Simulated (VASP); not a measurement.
The input files of a VASP run:

### INCAR
```
SYSTEM = Cs
PREC = Accurate
ENCUT = 400
EDIFF = 1E-6
NELM = 40
ALGO = Normal
LREAL = .FALSE.
LASPH = .TRUE.
ISMEAR = 1
SIGMA = 0.1
GGA = PE
LMAXMIX = 4
LWAVE = .FALSE.
LCHARG = .FALSE.
ISIF = 2
```

File KPOINTS:
```
Automatic mesh
0
Gamma
7 7 7
0 0 0
```

File POSCAR:
```
Cs
1
   -3.0500000000     3.0500000000     3.0500000000
    3.0500000000    -3.0500000000     3.0500000000
    3.0500000000     3.0500000000    -3.0500000000
Cs
2
Direct
  0.0000000000   0.0000000000   0.0000000000
  0.0000000000   0.0000000000   0.0000000000
```

POTCAR, in this order: Cs_sv (PBE.64 set). Program: vasp_std.

Does this input run properly? What does VASP do?

There is a fault: one atom is typed twice, on or next to the same site. VASP stops with an error: VERY BAD NEWS! internal error in subroutine LATTYP: Cellvolume is zero ! -3 ----> I REFUSE TO CONTINUE WITH THIS SICK JOB ... BYE!!! <----

standard output:
```
 POSCAR found type information on POSCAR Cs
 POSCAR found :  1 types and       2 ions
 Reading from existing POTCAR
 Reading from existing POTCAR
 LDA part: xc-table for (Slater+PW92), standard interpolation

 -----------------------------------------------------------------------------
|                                                                             |
|           W    W    AA    RRRRR   N    N  II  N    N   GGGG   !!!           |
|           W    W   A  A   R    R  NN   N  II  NN   N  G    G  !!!           |
|           W    W  A    A  R    R  N N  N  II  N N  N  G       !!!           |
|           W WW W  AAAAAA  RRRRR   N  N N  II  N  N N  G  GGG   !            |
|           WW  WW  A    A  R   R   N   NN  II  N   NN  G    G                |
|           W    W  A    A  R    R  N    N  II  N    N   GGGG   !!!           |
|                                                                             |
|     The distance between some ions is very small. Please check the          |
|     nearest-neighbor list in the OUTCAR file.                               |
|     I HOPE YOU KNOW WHAT YOU ARE DOING!                                     |
|                                                                             |
 -----------------------------------------------------------------------------

 -----------------------------------------------------------------------------
|                                                                             |
|     EEEEEEE  RRRRRR   RRRRRR   OOOOOOO  RRRRRR      ###     ###     ###     |
|     E        R     R  R     R  O     O  R     R     ###     ###     ###     |
|     E        R     R  R     R  O     O  R     R     ###     ###     ###     |
|     EEEEE    RRRRRR   RRRRRR   O     O  RRRRRR       #       #       #      |
|     E        R   R    R   R    O     O  R   R                               |
|     E        R    R   R    R   O     O  R    R      ###     ###     ###     |
|     EEEEEEE  R     R  R     R  OOOOOOO  R     R     ###     ###     ###     |
|                                                                             |
|     VERY BAD NEWS! internal error in subroutine LATTYP: Cellvolume is       |
|     zero ! -3                                                               |
|                                                                             |
|       ---->  I REFUSE TO CONTINUE WITH THIS SICK JOB ... BYE!!! <----       |
|                                                                             |
 -----------------------------------------------------------------------------
```

To mend it, correct POSCAR.
POSCAR:
```
Cs
1
   -3.0500000000     3.0500000000     3.0500000000
    3.0500000000    -3.0500000000     3.0500000000
    3.0500000000     3.0500000000    -3.0500000000
Cs
1
Direct
  0.0000000000   0.0000000000   0.0000000000
```
The mended run (PBE GGA, plane waves, VASP's PBE PAW potentials (set 64)) converges, and its OSZICAR ends with
```
   1 F= -.85161794E+00 E0= -.85107040E+00  d E =-.164263E-02
```

The compound is Cs in the bcc structure. The cell was not relaxed at this level.
